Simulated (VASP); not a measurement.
Given:

```
In
1.0
   -1.61842     1.61842     2.50457
    1.61842    -1.61842     2.50457
    1.61842     1.61842    -2.50457
In
1
Direct
  0.00000   0.00000   0.00000
```

Method: r2SCAN meta-GGA, VASP's PBE PAW potentials (set 64) (plane waves; VASP). Numerical set-up: 480 eV cut-off, 14×14×14 Γ-centred mesh, first-order Methfessel-Paxton smearing of 0.10 eV, potentials In_d.

Energy and stress use the plane-wave basis of the starting cell.

Task: The ions, cell shape and volume at an external pressure of 1.0 GPa are relaxed. Give the cell that the relaxation ends in.

Result: 
```
In
1.0
   -1.60736     1.60736     2.48694
    1.60736    -1.60736     2.48694
    1.60736     1.60736    -2.48694
In
1
Direct
  0.00000   0.00000   0.00000
```
Space group I4/mmm (139), at a tolerance of 0.03 Å.

Task: How do energy and volume change from the first to the last step?

Result: The energy (σ→0) changes by +1.7 meV/atom and the volume by -2.1 %, in 3 ionic steps.

The compound is In in the bct structure. This run relaxes it under an external pressure of 1 GPa. It stops with a stress of 1.03 GPa along a and 0.95 GPa along c. Indium resists a change of c/a only weakly, so the volume is better settled than c/a, which stays close to its starting value. Symmetry was kept, so distortions that lower it aren't found.
